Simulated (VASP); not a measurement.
All values below come from PBEsol GGA, VASP's PBE PAW potentials (set 64) (plane waves; VASP).

A VASP calculation is set up with these files.

### KPOINTS
```
Automatic mesh
0
Gamma
11 11 1
0 0 0
```

### POSCAR
```
HfS2
1
    3.6051180000     0.0000000000     0.0000000000
   -1.8025600000     3.1221240000     0.0000000000
    0.0000000000     0.0000000000    16.9379160000
Hf S
1 2
Direct
  0.0000000000   0.0000000000   0.5000000000
  0.3333330000   0.6666670000   0.5867260000
  0.6666670000   0.3333330000   0.4132740000
```

INCAR:
```
GGA = PS
ISIF = 2   ! forces and stress, cell fixed
ALGO = Normal   ! blocked Davidson
LASPH = .TRUE.
SIGMA = 0.1
ISMEAR = -1
SYSTEM = HfS2
ENCUT = 300
LWAVE = .FALSE.
PREC = Accurate
LCHARG = .FALSE.
EDIFF = 1E-6
LMAXMIX = 6   ! l cut-off of mixed one-centre charges
NELM = 100
LREAL = .FALSE.   ! projection in real space or not
```

POTCAR, in this order: Hf_pv S (PBE.64 set). Program: vasp_std.

Question: What will the output report for the number of irreducible k-points (NKPTS), largest plane-wave count, number of space-group operations, FFT grid (NGX, NGY, NGZ)?

Answer: 
```yaml
number of irreducible k-points (NKPTS): 16
largest_plane_wave_count: 2269
number_of_space_group_operations: 12
FFT grid (NGX, NGY, NGZ): 20 × 20 × 96
```

The cell is a sheet with vacuum, built from a generated structure.
